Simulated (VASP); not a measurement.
VASP runs on Cd (hcp) share one base input (PBE GGA, plane waves, VASP's PBE PAW potentials (set 64)) and change the settings named in each case.

**KPOINTS**
```
Automatic mesh
0
Gamma
13 13 6
0 0 0
```

POSCAR:
```
Cd
1
    1.5033520000    -2.5388020000     0.0000000000
    1.5033520000     2.5388020000     0.0000000000
    0.0000000000     0.0000000000     5.7032150000
Cd
2
Direct
  0.3333330000   0.6666670000   0.2500000000
  0.6857740000   0.3524400000   0.7500000000
```

**INCAR**
```
ALGO  =  Normal
EDIFF  =  1E-6
ENCUT  =  400
GGA  =  PE
ISIF  =  2
ISMEAR  =  1
LASPH  =  T
LCHARG  =  F
LMAXMIX  =  4
LREAL  =  F
LWAVE  =  F
NELM  =  100
PREC  =  Accurate
SIGMA  =  0.1
SYSTEM  =  Cd
```

POTCAR, in this order: Cd (PBE.64 set). Program: vasp_std.

```csv
change,P (GPa),electronic steps
base run,2.11,11
"AMIX = 1.0, BMIX = 3.0, IMIX = 1",2.12,14
"AMIX = 0.05, BMIX = 3.0, IMIX = 4",2.26,11
"AMIX = 0.1, BMIX = 1.0, IMIX = 4",2.08,13
```

The compound is Cd in the hcp structure. The cell was not relaxed at this level and is slightly strained away from hexagonal, and atoms are displaced from their ideal sites. Mixing settings don't change the self-consistent solution itself: the spread in pressure is leftover self-consistency error at this EDIFF, to which the stress is more sensitive than the energy.
